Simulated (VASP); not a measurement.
Level of theory: PBE GGA, VASP's PBE PAW potentials (set 64) (plane waves; VASP).

VASP input:

POSCAR:
```
PtTe2
1.0
  1.9807829447  -3.4308163183   0.0000000000
  1.9807829447   3.4308163183   0.0000000000
  0.0000000000   0.0000000000   5.3828961493
Te Pt
2 1
direct
  0.3333330000   0.6666670000   0.2532536972
  0.6666670000   0.3333330000   0.7467463028
  1.0000000000   0.0000000000   0.0000000000
```

**KPOINTS**
```
K-points
0
gamma
8 8 6
```

INCAR:
```
! general
SYSTEM  = PtTe2
PREC    = Accurate
ENCUT   = 480
LREAL   = .FALSE.
LASPH   = .TRUE.

! electronic loop
EDIFF   = 1E-7
NELM    = 100
ALGO    = Normal
LMAXMIX = 6

! smearing
ISMEAR  = 1
SIGMA   = 0.1

! functional
GGA     = PE

! ions
IBRION  = 2
NSW     = 30
ISIF    = 2
EDIFFG  = -0.01

! output
LWAVE   = .FALSE.
LCHARG  = .FALSE.
```

POTCAR, in this order: Te Pt (PBE.64 set). Program: vasp_std.

Unless said otherwise, spin-orbit coupling is left out, though it shifts the bands of the heavy elements here.

**Question.** Predict the energy per atom (σ→0), band gap (on the k-mesh).

**Answer.** 
| Item | Result |
|---|---|
| energy per atom (σ→0) | -4.494 eV/atom |
| band gap (on the k-mesh) | none (metal, semimetal or under 0.01 eV) |

OSZICAR:
```
...
       N       E                     dE             d eps       ncg     rms          rms(c)
DAV:   1    -0.134831415235E+02   -0.11027E-04   -0.11602E-03  1521   0.194E-01    0.182E-02
DAV:   2    -0.134831433373E+02   -0.18138E-05   -0.37455E-05  1843   0.407E-02    0.931E-03
DAV:   3    -0.134831428533E+02    0.48404E-06   -0.17950E-06  1689   0.129E-02    0.648E-03
DAV:   4    -0.134831425380E+02    0.31528E-06   -0.11643E-07  1002   0.381E-03    0.367E-03
DAV:   5    -0.134831421197E+02    0.41835E-06   -0.70708E-08   806   0.218E-03    0.582E-04
DAV:   6    -0.134831421281E+02   -0.84460E-08   -0.11406E-08   750   0.105E-03
   4 F= -.13483142E+02 E0= -.13482925E+02  d E =-.334994E-01
```

The compound is PtTe2 in the 1T layered structure. This cell was strained or had an atom moved on purpose. Symmetry was kept, so distortions that lower it aren't found.
